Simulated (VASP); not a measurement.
VASP input:

**POSCAR**
```
AgI
15.2714080
  0.1530597940  -0.2651073673   0.0026510737
  0.1530597940   0.2651073673  -0.0026510737
  0.0000000000  -0.0050000000   0.5000000019
Ag I
2 2
direct
  0.6666670000   0.3333330000   0.5001138378
  0.3333330000   0.6666670000   0.0001138378
  0.6666670000   0.3333330000   0.8748861622
  0.3333330000   0.6666670000   0.3748861622
```

KPOINTS:
```
Regular mesh
0
gamma
6 6 4
0 0 0
```

**INCAR**
```
LCHARG = .FALSE.
LREAL = .FALSE.   ! projection in real space or not
SIGMA = 0.05   ! width (eV)
ALGO = Normal   ! blocked Davidson
ISIF = 2
LWAVE = .FALSE.
ENCUT = 480
SYSTEM = AgI
GGA = PE   ! PBE
LASPH = .TRUE.
LMAXMIX = 4
ISMEAR = 0
PREC = Accurate
EDIFF = 1E-7
NELM = 100
```

POTCAR, in this order: Ag I (PBE.64 set). Program: vasp_std.

Q: Translate this PBE calculation to the unnamed code.

A: One equivalent input (not run):
Unnamed-code input:
```yaml
crystal:
  lattice:
    - [2.3374386, -4.0485628, 0.0404856]
    - [2.3374386, 4.0485628, -0.0404856]
    - [0.0000000, -0.0763570, 7.6357040]
  atoms:
    - { symbol: Ag, position: [0.6666670, 0.3333330, 0.5001138] }
    - { symbol: Ag, position: [0.3333330, 0.6666670, 0.0001138] }
    - { symbol: I, position: [0.6666670, 0.3333330, 0.8748862] }
    - { symbol: I, position: [0.3333330, 0.6666670, 0.3748862] }
kpoints:
  mp_grid: { grid: [6, 6, 4] }
hamiltonian:
  xc: pbe
  pseudopotentials: { kind: paw }
scf:
  occupations: { method: gaussian, width: 0.05 }
  max_iter: 100
output: { forces: true, stress: true, eigenvalues: true }
```
What does not carry over: each code has its own PAW files, so the cut-off isn't converted (ENCUT is set for VASP's; basis.ecutwfc is left out, and the unnamed code then takes the one that its files recommend); the unnamed code stops its SCF on the density residual and VASP on the energy change (EDIFF).

The compound is AgI in the wurtzite structure. This cell was strained or had an atom moved on purpose.
